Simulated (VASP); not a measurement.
# Au4Br in VASP: single point with PBE

Aim: the single point of Au4Br with PBE.

Program: VASP 6.6.1. These are calculated values, not measurements. Logs are shortened: lines on timing, memory, paths and dates and some standing lists are left out, and cuts for length are marked.

### Step 1. The slab as given

The cell holds a slab with vacuum, 5 atoms: a = 2.885 Å, b = 2.885 Å, c = 27.111 Å, α = 90.00°, β = 90.00°, γ = 60.00°.

The cell was built by a generator and needn't be a form met in nature.

### Step 2. Single point, PBE

File INCAR:

```
SYSTEM = Au4Br
PREC     = Accurate       ! precision mode
ENCUT    = 520            ! plane-wave cutoff, eV
EDIFF    = 1E-7           ! SCF threshold, eV
ISMEAR   = -1             ! smearing method
SIGMA    = 0.1            ! smearing width, eV
LREAL    = .FALSE.        ! projectors in reciprocal space
LASPH    = .TRUE.         ! aspherical terms in the spheres
NELM     = 60             ! most SCF steps
ALGO     = Normal         ! electronic algorithm
ISIF     = 2              ! what is computed and relaxed
LWAVE    = .FALSE.        ! write WAVECAR
LCHARG   = .FALSE.        ! write CHGCAR
LDIPOL   = .TRUE.       
IDIPOL   = 3            
DIPOL    = 0.5 0.5 0.520
GGA      = PE             ! functional
NBANDS   = 34             ! bands
```

File KPOINTS:

```
Automatic mesh
0
G
  13 13 1
  0 0 0
```

File POSCAR:

```
Au4Br
1.0
    2.8849956672      0.0000000000      0.0000000000
    1.4424978336      2.4984795376      0.0000000000
    0.0000000000      0.0000000000     27.1108598172
Au Br
4 1
Direct
    0.0000000000      0.0000000000      0.3319702902
    0.3333333333      0.3333333333      0.4188575787
    0.6666666667      0.6666666667      0.5086452025
    0.0000000000      0.0000000000      0.6005589864
    0.3333333333      0.3333333333      0.7377377588
```

Potentials or basis: VASP PAW PBE potentials, release 64 (Au, Br).

Command:

```sh
$ cat potpaw_PBE.64/Au/POTCAR potpaw_PBE.64/Br/POTCAR > POTCAR
$ mpirun -np 1 vasp_std > vasp.out
```

OUTCAR:

```text
SYSTEM = Au4Br
   PREC = Accurate
   ENCUT = 520
   EDIFF = 1E-7
   ISMEAR = -1
   LREAL = .FALSE.
   LASPH = .TRUE.
   NELM = 60
   ISIF = 2
   GGA = PE

 ion  position               nearest neighbor table
   1  0.000  0.000  0.332-   2 2.88   2 2.88   2 2.88
   2  0.333  0.333  0.419-   1 2.88   1 2.88   1 2.88   3 2.95   3 2.95   3 2.95
   3  0.667  0.667  0.509-   2 2.95   2 2.95   2 2.95   4 3.00   4 3.00   4 3.00
   4  0.000  0.000  0.601-   3 3.00   3 3.00   3 3.00
   5  0.333  0.333  0.738-

  LATTYP: Found a hexagonal cell.
 ALAT       =     2.8849956672
 C/A-ratio  =     9.3971925592

  Lattice vectors:

 A1 = (  -1.4424978336,  -2.4984795376,   0.0000000000)
 A2 = (   2.8849956672,   0.0000000000,   0.0000000000)
 A3 = (   0.0000000000,   0.0000000000,  27.1108598172)

Analysis of symmetry for initial positions (statically):
=====================================================================
 Subroutine PRICEL returns:
 Original cell was already a primitive cell.

 Routine SETGRP: Setting up the symmetry group for a
 hexagonal supercell.

 Subroutine GETGRP returns: Found  6 space group operations
 (whereof  6 operations were pure point group operations)
 out of a pool of 24 trial point group operations.

The static configuration has the point symmetry C_3v.

Analysis of symmetry for dynamics (positions and initial velocities):
=====================================================================
 Subroutine PRICEL returns:
 Original cell was already a primitive cell.

 Routine SETGRP: Setting up the symmetry group for a
 hexagonal supercell.

 Subroutine GETGRP returns: Found  6 space group operations
 (whereof  6 operations were pure point group operations)
 out of a pool of 24 trial point group operations.

The dynamic configuration has the point symmetry C_3v.

 Subroutine INISYM returns: Found  6 space group operations
 (whereof  6 operations are pure point group operations),
 and found     1 'primitive' translations

----------------------------------------------------------------------------------------

                                     Primitive cell

  volume of cell :     195.4179

  direct lattice vectors                    reciprocal lattice vectors
     2.884995667  0.000000000  0.000000000     0.346620971 -0.200121711  0.000000000
     1.442497834  2.498479538  0.000000000     0.000000000  0.400243422  0.000000000
     0.000000000  0.000000000 27.110859817     0.000000000  0.000000000  0.036885588

  length of vectors
     2.884995667  2.884995667 27.110859817     0.400243422  0.400243422  0.036885588

  position of ions in fractional coordinates (direct lattice)
     0.000000000  0.000000000  0.331970290
     0.333333333  0.333333333  0.418857579
     0.666666667  0.666666667  0.508645202
     0.000000000  0.000000000  0.600558986
     0.333333333  0.333333333  0.737737759

  ion indices of the primitive-cell ions
   primitive index   ion index
                 1           1
                 2           2
                 3           3
                 4           4
                 5           5

----------------------------------------------------------------------------------------

 KPOINTS: Automatic mesh

Automatic generation of k-mesh.
 Grid dimensions read from file:
 generate k-points for:   13   13    1

 Generating k-lattice:

  Cartesian coordinates                     Fractional coordinates (reciprocal lattice)
     0.026663152 -0.015393978  0.000000000     0.076923077  0.000000000  0.000000000
     0.000000000  0.030787956  0.000000000     0.000000000  0.076923077  0.000000000
     0.000000000  0.000000000  0.036885588     0.000000000  0.000000000  1.000000000

  Length of vectors
     0.030787956  0.030787956  0.036885588

  Shift w.r.t. Gamma in fractional coordinates (k-lattice)
     0.000000000  0.000000000  0.000000000

 Subroutine IBZKPT returns following result:
 ===========================================

 Found     21 irreducible k-points:

 Following reciprocal coordinates:
            Coordinates               Weight
  0.000000  0.000000  0.000000      1.000000
  0.076923  0.000000  0.000000      6.000000
  0.153846 -0.000000  0.000000      6.000000
  0.230769 -0.000000  0.000000      6.000000
  0.307692 -0.000000  0.000000      6.000000
  0.384615  0.000000  0.000000      6.000000
[... 13 lines left out ...]
 -0.384615  0.230769  0.000000      6.000000
 -0.384615  0.307692  0.000000      6.000000
   k-points           NKPTS =     21   k-points in BZ     NKDIM =     21   number of bands    NBANDS=     34
   number of dos      NEDOS =    301   number of ions     NIONS =      5
   total plane-waves  NPLWV = 120960
   dimension x,y,z NGX =    24 NGY =   24 NGZ =  210
   dimension x,y,z NGXF=    48 NGYF=   48 NGZF=  420
   ions per type =               4   1
   NGX,Y,Z   is equivalent  to a cutoff of  13.83, 13.83, 12.88 a.u.
   NGXF,Y,Z  is equivalent  to a cutoff of  27.66, 27.66, 25.75 a.u.
 SYSTEM =  Au4Br
   PREC   = accura    normal or accurate (medium, high low for compatibility)
   ISTART =      0    job   : 0-new  1-cont  2-samecut
   ICHARG =      2    charge: 1-file 2-atom 10-const
   ISPIN  =      1    spin polarized calculation?
   LNONCOLLINEAR =      F non collinear calculations
   LSORBIT =      F    spin-orbit coupling
   LASPH  =      T    aspherical Exc in radial PAW
   ENCUT  =  520.0 eV  38.22 Ry    6.18 a.u.   5.36  5.36 50.41*2*pi/ulx,y,z
   NELM   =     60;   NELMIN=  2; NELMDL= -5     # of ELM steps
   EDIFF  = 0.1E-06   stopping-criterion for ELM
   LREAL  =      F    real-space projection
   EDIFFG = 0.1E-05   stopping-criterion for IOM
   NSW    =      0    number of steps for IOM
   IBRION =     -1    ionic relax: 0-MD 1-quasi-New 2-CG
   NFREE  =      0    steps in history (QN), initial steepest desc. (CG)
   ISIF   =      2    stress and relaxation
   ISYM   =      2    0-nonsym 1-usesym 2-fastsym
   POTIM  = 0.5000    time-step for ionic-motion
   TEBEG  =    0.0;   TEEND  =   0.0 temperature during run
   PSTRESS=    0.0 pullay stress
   NELECT =      51.0000    total number of electrons
   NUPDOWN=      -1.0000    fix difference up-down
   EMIN   =  10.00;   EMAX   =-10.00  energy-range for DOS
   EFERMI =   0.00;   METHOD = LEGACY
   ISMEAR =    -1;   SIGMA  =   0.10  broadening in eV -4-tet -1-fermi 0-gaus
   EFERMI_NEDOS =   21; number of points for ismear=-14 and -15
   IALGO  =     38    algorithm
   IMIX   =      4    mixing-type and parameters
     AMIX     =   0.40;   BMIX     =  1.00
     AMIX_MAG =   1.60;   BMIX_MAG =  1.00
  volume/ion in A,a.u.               =      39.08       263.75
  Fermi-wavevector in a.u.,A,eV,Ry     =   1.046189  1.977010 14.891731  1.094511
  Thomas-Fermi vector in A             =   2.181017
   LORBIT       =      0    0 simple, 1 ext, 2 COOP (PROOUT), +10 PAW based schemes
   GGA     = PE    functional components
   LHFCALC =     F    Hartree Fock is set to
   AEXX    =    0.0000 exact exchange contribution
   IVDW    =     0    specifies the selected vdW correction
   LEPSILON=     F    determine dielectric tensor
   LRPA    =     F    only Hartree local field effects (RPA)
 non-spin polarized calculation
  energy-cutoff  :      520.00
  volume of cell :      195.42
 maximum number of plane-waves:      5345
 NGX is ok and might be reduce to    24
   NGX = 11   NGY = 11   NGZ =101

 dipolmoment           0.000000      0.000000     -0.000034 electrons x Angstroem

 number of electron      51.0000009 magnetization

 dipolmoment           0.000000      0.000000      0.027358 electrons x Angstroem

 Free energy of the ion-electron system (eV)
  ---------------------------------------------------
  ext. energy  EPLUGINS =         0.00000000
  ---------------------------------------------------
  free energy    TOTEN  =       -13.47418610 eV

  energy without entropy =      -13.39668390  energy(sigma->0) =      -13.43543500

 E-fermi :   0.6596     XC(G=0):  -6.2866

 val. band max:        0.6562686352   @ k =   0.3077   0.1538   0.0000
 cond. band min:       0.6857510076   @ k =   0.4615   0.2308   0.0000
 fundamental gap:      0.0294823725
 Fermi energy:         0.6596365374

 k-point     1 :       0.0000    0.0000    0.0000
  band No.  band energies     occupation
      1     -16.0118      2.00000
      2      -8.3767      2.00000
      3      -7.2805      2.00000
      4      -6.3594      2.00000
      5      -6.2227      2.00000
      6      -3.9295      2.00000
[... 26 lines left out ...]
     33       6.9071      0.00000
     34       8.3134      0.00000

 k-point     2 :       0.0769    0.0000    0.0000
  band No.  band energies     occupation
      1     -15.9072      2.00000
      2      -8.1947      2.00000
      3      -7.1006      2.00000
      4      -6.1853      2.00000
      5      -6.0551      2.00000
      6      -3.9431      2.00000
[... 26 lines left out ...]
     33       7.0481      0.00000
     34       8.4540      0.00000

 k-point     3 :       0.1538   -0.0000    0.0000
  band No.  band energies     occupation
      1     -15.6004      2.00000
      2      -7.6776      2.00000
      3      -6.6065      2.00000
      4      -5.7317      2.00000
      5      -5.6013      2.00000
      6      -4.1892      2.00000
[... 26 lines left out ...]
     33       7.4692      0.00000
     34       8.8648      0.00000
[... 593 lines left out ...]
 k-point    20 :      -0.3846    0.2308    0.0000
  band No.  band energies     occupation
      1     -13.0985      2.00000
      2      -5.1840      2.00000
      3      -5.1257      2.00000
      4      -4.8267      2.00000
      5      -4.7914      2.00000
      6      -4.5722      2.00000
[... 26 lines left out ...]
     33       8.0935      0.00000
     34       8.4398      0.00000

 k-point    21 :      -0.3846    0.3077    0.0000
  band No.  band energies     occupation
      1     -13.0254      2.00000
      2      -4.9708      2.00000
      3      -4.9326      2.00000
      4      -4.6827      2.00000
      5      -4.5253      2.00000
      6      -4.3147      2.00000
[... 26 lines left out ...]
     33       7.2538      0.00000
     34       8.2246      0.00000

------------------------ aborting loop because EDIFF is reached ----------------------------------------

 vacuum level on the upper side and lower side of the slab       (xc-potential included)         0.328        -0.346

  FORCE on cell =-STRESS in cart. coord.  units (eV):
  Direction    XX          YY          ZZ          XY          YZ          ZX
  --------------------------------------------------------------------------------------
  -------------------------------------------------------------------------------------
  Total        1.3403627      1.3403627      0.9341228     -0.0000000      0.0000000     -0.0000000
  in kB       10.9892653     10.9892653      7.6586164     -0.0000000      0.0000000     -0.0000000
  external PRESSURE =       9.8790490 kB  Pullay stress =       0.0000000 kB

 VOLUME and BASIS-vectors are now :
 -----------------------------------------------------------------------------
  energy-cutoff  :      520.00
  volume of cell :      195.42
      direct lattice vectors                 reciprocal lattice vectors
     2.884995667  0.000000000  0.000000000     0.346620971 -0.200121711  0.000000000
     1.442497834  2.498479538  0.000000000     0.000000000  0.400243422  0.000000000
     0.000000000  0.000000000 27.110859817     0.000000000  0.000000000  0.036885588

 POSITION                                       TOTAL-FORCE (eV/Angst)
 -----------------------------------------------------------------------------------
      0.00000      0.00000      9.00000        -0.000000     -0.000000     -0.452349
      1.44250      0.83283     11.35559        -0.000000     -0.000000      0.471343
      2.88500      1.66565     13.78981         0.000000      0.000000     -0.004806
      0.00000      0.00000     16.28167        -0.000000      0.000000     -0.015484
      1.44250      0.83283     20.00070         0.000000     -0.000000      0.001297
 -----------------------------------------------------------------------------------
    total drift:                                0.000000      0.000000      0.000003

  FREE ENERGIE OF THE ION-ELECTRON SYSTEM (eV)
  ---------------------------------------------------
  free  energy   TOTEN  =       -13.4741861012 eV

  energy  without entropy=      -13.3966838976  energy(sigma->0) =      -13.43543500

 vacuum level on the upper side and lower side of the slab         6.583         5.895
```

It took 4 min on 1 thread of Intel Xeon Platinum 8488C (Sapphire Rapids), shared host; peak memory 0.4 GiB.

What came out:

| Item | Value |
| --- | --- |
| Free energy | -13.4742 eV |
| Largest force | 0.471 eV/Å |
| Band gap on the k mesh | none (metal or under the smearing width) |

Forces in eV/Å, atoms in the order of the input:
```
Au   0.000  0.000 -0.452
Au   0.000  0.000  0.471
Au   0.000  0.000 -0.005
Au   0.000  0.000 -0.015
Br   0.000  0.000  0.001
```

Caveat: an odd number of electrons without spin polarisation forces a metal; a magnetic or distorted state may lie lower. Spin-orbit coupling is left out, which matters for the levels of Au.
